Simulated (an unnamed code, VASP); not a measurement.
# Te2W: VASP beside the unnamed code

Aim: how closely do two programs agree when they are given the same cell, functional and k mesh? The cell is taken from a series of runs on this material, whose earlier steps may have relaxed, scaled, displaced or heated it; both programs get it as it stands.

Program: the unnamed code. Level of theory: plane waves, with VASP 6.6.1 beside it; LDA. Results are calculated unless marked as measured.

## (1) Starting point

The cell holds 3 atoms: 1 W and 2 Te. Its edges and angles: a = 3.449 Å, b = 3.449 Å, c = 30.424 Å, α = 90.0°, β = 90.0°, γ = 120.0°. Vacuum lies along c.

Structure file:

```xyz
3
Lattice="3.4485 0.0000 0.0000 -1.7243 2.9865 0.0000 0.0000 0.0000 30.4240" Properties=species:S:1:pos:R:3
W     0.0000    0.0000   10.0000
Te    0.0000    1.9910   11.8403
Te    1.7243    0.9955    8.1597
```

## (2) VASP: zone-centre phonons, LDA

Second derivatives magnify differences that forces hide, and they need a tight electronic threshold.

Lines of VASP's logs that name or quote its potential files are left out.

INCAR reads:

```
SYSTEM = Te2W
PREC = Accurate
ENCUT = 600
EDIFF = 1E-08
NELM = 120
ISMEAR = 1
SIGMA = 0.2
LREAL = .FALSE.
ALGO = Normal
GGA = PW92
NBANDS = 15
LASPH = .TRUE.
LORBIT = 11
LWAVE = .FALSE.
LCHARG = .FALSE.
ISIF = 2
IBRION = 8
GGA_COMPAT = .FALSE.
NELMDL = -8
KPAR = 2
```

POSCAR reads:

```
Te2W
1.0
    3.4485297149      0.0000000000      0.0000000000
   -1.7242648574      2.9865143388      0.0000000000
    0.0000000000      0.0000000000     30.4240000000
W Te
1 2
Direct
    0.0000000000      0.0000000000      0.3286878780
    0.3333333333      0.6666666667      0.3891759912
    0.6666666667      0.3333333333      0.2681997648
```

KPOINTS reads:

```
Automatic mesh
0
Gamma
15 15 1
0 0 0
```

PAW data sets: W and Te (LDA family, release 64).

Command:

```bash
$ mpirun -np 2 vasp_std
```

Numbers of over 12 decimals in the logs are rounded to 6 here.

Output:

```text
[banner, memory and clock lines left out]
running    2 mpi-ranks, on    1 nodes
 distrk:  each k-point on    1 cores,    2 groups
 distr:  one band on    1 cores,    1 groups

 POSCAR found type information on POSCAR W Te
 POSCAR found :  2 types and       3 ions
|                                                                             |
|               ----> ADVICE to this user running VASP <----                  |
|                                                                             |
|     You enforced a specific xc type in the INCAR file but a different       |
|     [... a line on the potential file left out ...]
|     I HOPE YOU KNOW WHAT YOU ARE DOING!                                     |
|                                                                             |

 LDA part: xc-table for (Slater(with rela. corr.)+PW92), standard interpolation
 POSCAR, INCAR and KPOINTS ok, starting setup
 FFT: planning ... GRIDC
 FFT: planning ... GRID_SOFT
 FFT: planning ... GRID
 WAVECAR not read
 entering main loop
       N       E                     dE             d eps       ncg     rms          rms(c)
DAV:   1     0.126352390641E+03    0.12635E+03   -0.56996E+03   810   0.920E+02
DAV:   2    -0.681322245528E+01   -0.13317E+03   -0.12489E+03  1399   0.146E+02
DAV:   3    -0.216297380195E+02   -0.14817E+02   -0.14588E+02  1139   0.587E+01
DAV:   4    -0.220863777098E+02   -0.45664E+00   -0.45445E+00  1059   0.135E+01
DAV:   5    -0.221007334683E+02   -0.14356E-01   -0.14354E-01  1320   0.231E+00
DAV:   6    -0.221008844406E+02   -0.15097E-03   -0.15097E-03  1127   0.204E-01
DAV:   7    -0.221008894764E+02   -0.50359E-05   -0.50361E-05  1310   0.350E-02
DAV:   8    -0.221008895696E+02   -0.93199E-07   -0.93090E-07  1122   0.352E-03    0.198E+01
DAV:   9    -0.215825841268E+02    0.51831E+00   -0.14315E+00  1013   0.671E+00    0.903E+00
DAV:  10    -0.215112805356E+02    0.71304E-01   -0.13327E+00  1013   0.684E+00    0.363E+00
DAV:  11    -0.213771228354E+02    0.13416E+00   -0.30078E-01   950   0.377E+00    0.943E-01
DAV:  12    -0.213763508853E+02    0.77195E-03   -0.59393E-02  1062   0.139E+00    0.515E-01
DAV:  13    -0.213749038936E+02    0.14470E-02   -0.56850E-03  1034   0.512E-01    0.154E-01
DAV:  14    -0.213749968939E+02   -0.93000E-04   -0.65453E-04  1041   0.166E-01    0.118E-01
[...]
DAV:  23    -0.213760006856E+02   -0.35512E-05   -0.10464E-07  1041   0.115E-03    0.183E-03
DAV:  24    -0.213760033964E+02   -0.27108E-05   -0.35325E-08   860   0.658E-04    0.640E-04
DAV:  25    -0.213760049713E+02   -0.15750E-05   -0.42542E-08   925   0.100E-03    0.858E-04
DAV:  26    -0.213760059609E+02   -0.98957E-06   -0.21045E-08   871   0.671E-04    0.462E-04
DAV:  27    -0.213760062489E+02   -0.28799E-06   -0.27605E-09   827   0.400E-04    0.288E-04
DAV:  28    -0.213760063678E+02   -0.11895E-06   -0.11491E-09   713   0.207E-04    0.174E-04
DAV:  29    -0.213760064688E+02   -0.10093E-06   -0.10744E-09   757   0.171E-04    0.154E-04
DAV:  30    -0.213760064774E+02   -0.86112E-08    0.61536E-10   818   0.844E-05
   1 F= -.21376006E+02 E0= -.21377061E+02  d E =0.316212E-02
 Linear response reoptimize wavefunctions to high precision
DAV:   1    -0.213760064885E+02   -0.11082E-07    0.73683E-10   657   0.512E-05
DAV:   2    -0.213760064885E+02   -0.24556E-10    0.84297E-10   734   0.192E-05
 Linear response DOF=           4
 Linear response progress:
  Degree of freedom:   1/  4
       N       E                     dE             d eps       ncg     rms          rms(c)
RMM:   1    -0.119233387543E+00   -0.11923E+00   -0.97840E-02  3164   0.173E+00
RMM:   2    -0.117086572714E+00    0.21468E-02   -0.25177E-03  2947   0.258E-01    0.105E-01
RMM:   3    -0.116834048813E+00    0.25252E-03   -0.15922E-04  3105   0.685E-02    0.594E-02
RMM:   4    -0.116808413543E+00    0.25635E-04   -0.17198E-04  3029   0.750E-02    0.808E-03
RMM:   5    -0.116831647776E+00   -0.23234E-04   -0.22827E-06  3345   0.102E-02    0.287E-03
RMM:   6    -0.116838103532E+00   -0.64558E-05   -0.20996E-07  3384   0.241E-03    0.889E-04
RMM:   7    -0.116837868244E+00    0.23529E-06    0.82535E-09  3410   0.863E-04    0.425E-04
RMM:   8    -0.116836509720E+00    0.13585E-05    0.58180E-08  3523   0.281E-04    0.127E-04
RMM:   9    -0.116836203226E+00    0.30649E-06   -0.40313E-09  3499   0.101E-04    0.384E-05
RMM:  10    -0.116836260306E+00   -0.57080E-07   -0.17220E-08  3565   0.331E-05    0.916E-06
RMM:  11    -0.116836290803E+00   -0.30496E-07   -0.18395E-09  3586   0.117E-05    0.269E-06
RMM:  12    -0.116836295569E+00   -0.47656E-08   -0.16689E-09  3433   0.468E-06    0.134E-06
 first order change of Fermi-energy  -0.85258E-04
 force on displaced ion       1 direction 1 :  -9.074   0.000   0.000
 Linear response progress:
  Degree of freedom:   2/  4
       N       E                     dE             d eps       ncg     rms          rms(c)
RMM:   1    -0.163161039063E+00   -0.16316E+00   -0.13346E-01  1501   0.188E+00
RMM:   2    -0.154108921021E+00    0.90521E-02   -0.49239E-03  1252   0.394E-01    0.177E-01
RMM:   3    -0.153715100400E+00    0.39382E-03   -0.46281E-04  1364   0.112E-01    0.980E-02
RMM:   4    -0.153768723780E+00   -0.53623E-04   -0.21475E-04  1333   0.794E-02    0.317E-02
RMM:   5    -0.153849841055E+00   -0.81117E-04   -0.31788E-05  1370   0.281E-02    0.132E-02
RMM:   6    -0.153907639868E+00   -0.57799E-04   -0.22556E-06  1380   0.974E-03    0.368E-03
RMM:   7    -0.153904623131E+00    0.30167E-05   -0.23095E-07  1390   0.297E-03    0.114E-03
RMM:   8    -0.153903878749E+00    0.74438E-06   -0.27093E-08  1434   0.943E-04    0.626E-04
RMM:   9    -0.153903035068E+00    0.84368E-06   -0.16551E-08  1410   0.468E-04    0.120E-04
RMM:  10    -0.153902899817E+00    0.13525E-06   -0.15294E-08  1456   0.185E-04    0.452E-05
RMM:  11    -0.153902985914E+00   -0.86097E-07   -0.41249E-08  1465   0.892E-05    0.318E-05
RMM:  12    -0.153903029583E+00   -0.43669E-07   -0.41798E-08  1475   0.115E-04    0.129E-05
RMM:  13    -0.153903008882E+00    0.20701E-07   -0.49395E-08  1501   0.472E-05    0.685E-06
RMM:  14    -0.153903025131E+00   -0.16249E-07   -0.41114E-08  1531   0.566E-05    0.337E-06
RMM:  15    -0.153903029395E+00   -0.42638E-08   -0.23339E-08  1436   0.125E-05    0.138E-06
 first order change of Fermi-energy  -0.21438E-02
 force on displaced ion       1 direction 3 :   0.000  -0.000 -18.592
 Linear response progress:
  Degree of freedom:   3/  4
       N       E                     dE             d eps       ncg     rms          rms(c)
RMM:   1    -0.380008961221E-01   -0.38001E-01    0.16777E-02  8055   0.104E+00
RMM:   2    -0.375140917035E-01    0.48680E-03   -0.14489E-03  5616   0.253E-01    0.697E-02
RMM:   3    -0.375163524440E-01   -0.22607E-05   -0.89374E-05  5633   0.560E-02    0.403E-02
RMM:   4    -0.375192781084E-01   -0.29257E-05   -0.18758E-05  5797   0.217E-02    0.136E-02
RMM:   5    -0.375192513316E-01    0.26777E-07   -0.24637E-06  6018   0.691E-03    0.245E-03
RMM:   6    -0.375098406643E-01    0.94107E-05   -0.27485E-08  5874   0.323E-03    0.564E-04
RMM:   7    -0.375095682173E-01    0.27245E-06   -0.93591E-08  6300   0.585E-04    0.453E-04
RMM:   8    -0.375093802731E-01    0.18794E-06   -0.77586E-09  6194   0.192E-04    0.164E-04
RMM:   9    -0.375093183718E-01    0.61901E-07    0.21016E-08  6088   0.851E-05    0.467E-05
RMM:  10    -0.375092893131E-01    0.29059E-07    0.26199E-09  6395   0.265E-05    0.172E-05
RMM:  11    -0.375092799437E-01    0.93694E-08   -0.18941E-09  6243   0.886E-06    0.868E-06
 first order change of Fermi-energy   0.11770E-03
 force on displaced ion       2 direction 1 :  -5.579   0.001  -0.001
 Linear response progress:
  Degree of freedom:   4/  4
       N       E                     dE             d eps       ncg     rms          rms(c)
RMM:   1    -0.909038539336E-01   -0.90904E-01    0.56791E-02  1902   0.118E+00
RMM:   2    -0.899291511432E-01    0.97470E-03   -0.29040E-03  1303   0.331E-01    0.204E-01
RMM:   3    -0.897575748221E-01    0.17158E-03   -0.73443E-04  1342   0.143E-01    0.177E-01
RMM:   4    -0.897107230875E-01    0.46852E-04   -0.25082E-04  1340   0.701E-02    0.877E-02
RMM:   5    -0.896827766038E-01    0.27946E-04   -0.77353E-05  1356   0.478E-02    0.169E-02
RMM:   6    -0.896782536697E-01    0.45229E-05   -0.34975E-06  1443   0.107E-02    0.810E-03
RMM:   7    -0.896743446158E-01    0.39091E-05   -0.15331E-06  1376   0.630E-03    0.298E-03
RMM:   8    -0.896754186212E-01   -0.10740E-05   -0.11824E-07  1428   0.140E-03    0.183E-03
RMM:   9    -0.896771266714E-01   -0.17081E-05   -0.16125E-08  1412   0.942E-04    0.718E-04
RMM:  10    -0.896787522347E-01   -0.16256E-05   -0.44756E-09  1406   0.408E-04    0.246E-04
RMM:  11    -0.896802970352E-01   -0.15448E-05    0.29012E-08  1398   0.334E-04    0.937E-05
RMM:  12    -0.896814496126E-01   -0.11526E-05   -0.35713E-08  1469   0.277E-04    0.771E-05
RMM:  13    -0.896824121791E-01   -0.96257E-06   -0.27058E-07  1490   0.269E-04    0.516E-05
RMM:  14    -0.896824541395E-01   -0.41960E-07   -0.10762E-07  1546   0.164E-04    0.545E-05
RMM:  15    -0.896824946176E-01   -0.40478E-07    0.77634E-08  1504   0.528E-05    0.240E-05
RMM:  16    -0.896825403793E-01   -0.45762E-07    0.64419E-08  1526   0.535E-05    0.122E-05
RMM:  17    -0.896825464582E-01   -0.60789E-08   -0.14518E-08  1497   0.219E-05    0.384E-06
 first order change of Fermi-energy  -0.23534E+00
 force on displaced ion       2 direction 3 :   0.000   0.000 -11.446
 Linear response finished
```

Parts of OUTCAR (step 2):

```text
ion  position               nearest neighbor table
   1  0.000  0.000  0.329-   3 2.71   2 2.71   3 2.71   2 2.71   3 2.71   2 2.71
   2  0.333  0.667  0.389-   1 2.71   1 2.71   1 2.71
   3  0.667  0.333  0.268-   1 2.71   1 2.71   1 2.71

  LATTYP: Found a hexagonal cell.
 ALAT       =     3.4485297149
 C/A-ratio  =     8.8223105251

 Subroutine GETGRP returns: Found 12 space group operations
 (whereof  6 operations were pure point group operations)

The static configuration has the point symmetry C_3v.
 The point group associated with its full space group is D_3d.

 Found     27 irreducible k-points:

   k-points           NKPTS =     27   k-points in BZ     NKDIM =     27   number of bands    NBANDS=     15

   dimension x,y,z NGX =    28 NGY =   28 NGZ =  250
   dimension x,y,z NGXF=    56 NGYF=   56 NGZF=  500

   ENCUT  =  600.0 eV  44.10 Ry    6.64 a.u.   6.89  6.89 60.76*2*pi/ulx,y,z

   NELECT =      18.0000    total number of electrons

 k-points in reciprocal lattice and weights: Automatic mesh
   0.00000000  0.00000000  0.00000000       0.004
   0.06666667  0.00000000  0.00000000       0.027
   0.13333333 -0.00000000  0.00000000       0.027
   0.20000000  0.00000000  0.00000000       0.027
   0.26666667 -0.00000000  0.00000000       0.027
   0.33333333 -0.00000000  0.00000000       0.027
   0.40000000 -0.00000000  0.00000000       0.027
   0.46666667 -0.00000000  0.00000000       0.027
   0.06666667  0.06666667  0.00000000       0.027
[...]
0.33333333  0.26666667  0.00000000       0.053
   0.33333333  0.33333333  0.00000000       0.009

 average (electrostatic) potential at core
       1 -47.9026       2 -97.0732       3 -97.0732

  Total       -0.7158770     -0.7158770     -0.0860789     -0.0000000      0.0000000      0.0000000
  in kB       -3.6604470     -3.6604470     -0.4401415     -0.0000000      0.0000000      0.0000000
  external PRESSURE =      -2.5870118 kB  Pullay stress =       0.0000000 kB

  energy-cutoff  :      600.00
  volume of cell :      313.34
      direct lattice vectors                 reciprocal lattice vectors
     3.448529715  0.000000000  0.000000000     0.289978653  0.167419253  0.000000000
    -1.724264857  2.986514339  0.000000000     0.000000000  0.334838506  0.000000000
     0.000000000  0.000000000 30.424000000     0.000000000  0.000000000  0.032868788

 POSITION                                       TOTAL-FORCE (eV/Angst)
 -----------------------------------------------------------------------------------
      0.00000      0.00000     10.00000        -0.000000      0.000000     -0.000000
     -0.00000      1.99101     11.84029        -0.000000     -0.000000     -0.021760
      1.72426      0.99550      8.15971         0.000000      0.000000      0.021760
 -----------------------------------------------------------------------------------
    total drift:                                0.000000     -0.000000     -0.000001

 Eigenvectors and eigenvalues of the dynamical matrix
 ----------------------------------------------------

   1 f  =    6.519397 THz    40.962581 2PiTHz  217.463686 cm-1    26.962049 meV
             X         Y         Z           dx          dy          dz
      0.000000  0.000000 10.000000    -0.000000    0.000000   -0.762565
     -0.000000  1.991010 11.840290    -0.000000    0.000000    0.457435
      1.724265  0.995505  8.159710     0.000000   -0.000000    0.457435

   2 f  =    5.105020 THz    32.075787 2PiTHz  170.285139 cm-1    21.112657 meV
             X         Y         Z           dx          dy          dz
      0.000000  0.000000 10.000000    -0.000000    0.000000   -0.000000
     -0.000000  1.991010 11.840290    -0.000000    0.000000    0.707107
      1.724265  0.995505  8.159710     0.000000   -0.000000   -0.707107

   3 f  =    4.555854 THz    28.625275 2PiTHz  151.966930 cm-1    18.841490 meV
             X         Y         Z           dx          dy          dz
      0.000000  0.000000 10.000000    -0.584396   -0.489502    0.000000
     -0.000000  1.991010 11.840290     0.350828    0.293861    0.000000
      1.724265  0.995505  8.159710     0.350828    0.293861    0.000000

   4 f  =    4.555854 THz    28.625275 2PiTHz  151.966930 cm-1    18.841490 meV
             X         Y         Z           dx          dy          dz
      0.000000  0.000000 10.000000     0.489502   -0.584396   -0.000000
     -0.000000  1.991010 11.840290    -0.293861    0.350828    0.000000
      1.724265  0.995505  8.159710    -0.293861    0.350828   -0.000000

   5 f  =    3.560433 THz    22.370861 2PiTHz  118.763264 cm-1    14.724761 meV
             X         Y         Z           dx          dy          dz
      0.000000  0.000000 10.000000    -0.000000   -0.000000    0.000000
     -0.000000  1.991010 11.840290    -0.542072   -0.454046    0.000000
      1.724265  0.995505  8.159710     0.542072    0.454046    0.000000

   6 f  =    3.560433 THz    22.370861 2PiTHz  118.763264 cm-1    14.724761 meV
             X         Y         Z           dx          dy          dz
      0.000000  0.000000 10.000000     0.000000    0.000000   -0.000000
     -0.000000  1.991010 11.840290     0.454046   -0.542072    0.000000
      1.724265  0.995505  8.159710    -0.454046    0.542072   -0.000000

   7 f/i=    0.000574 THz     0.003609 2PiTHz    0.019159 cm-1     0.002375 meV
             X         Y         Z           dx          dy          dz
      0.000000  0.000000 10.000000     0.250119    0.596917    0.000000
     -0.000000  1.991010 11.840290     0.208319    0.497161    0.000000
      1.724265  0.995505  8.159710     0.208319    0.497161    0.000000

   8 f/i=    0.000574 THz     0.003609 2PiTHz    0.019159 cm-1     0.002375 meV
             X         Y         Z           dx          dy          dz
      0.000000  0.000000 10.000000    -0.596917    0.250119   -0.000000
     -0.000000  1.991010 11.840290    -0.497161    0.208319   -0.000000
      1.724265  0.995505  8.159710    -0.497161    0.208319   -0.000000

   9 f/i=    0.001658 THz     0.010416 2PiTHz    0.055299 cm-1     0.006856 meV
             X         Y         Z           dx          dy          dz
      0.000000  0.000000 10.000000     0.000000    0.000000   -0.646911
     -0.000000  1.991010 11.840290     0.000000    0.000000   -0.539215
      1.724265  0.995505  8.159710     0.000000    0.000000   -0.539215

 ELASTIC MODULI CONTR FROM IONIC RELAXATION (kBar)
 Direction    XX          YY          ZZ          XY          YZ          ZX
 --------------------------------------------------------------------------------
 XX        -131.1449    -76.1429   -221.2041     -0.0000     78.0147      0.0000
 YY         -76.1429   -131.1449   -221.2041     -0.0000    -78.0147     -0.0000
 ZZ        -221.2041   -221.2041   -472.1095     -0.0000      0.0000     -0.0000
 XY          -0.0000     -0.0000     -0.0000    -27.5010     -0.0000     72.4523
 YZ          78.0147    -78.0147      0.0000     -0.0000   -221.3117     -0.0000
 ZX           0.0000     -0.0000     -0.0000     72.4523     -0.0000   -190.8780
 --------------------------------------------------------------------------------
```

[end of part 1 of 2]

[Lines on the potential files, build, host, timing and source positions are cut from VASP's logs without a mark.]

[Logs are printed without paths, hosts, clocks, repeated set-up lines and the standing remarks that a program may print on its own settings, such as how far it seeks lower states.]

[Hosts, paths, dates, database ids (printed as entryN), source tags and the programs' standing remarks are cut or masked in the printed files.]

[VASP runs that did not converge can be left out without a line of their own.]
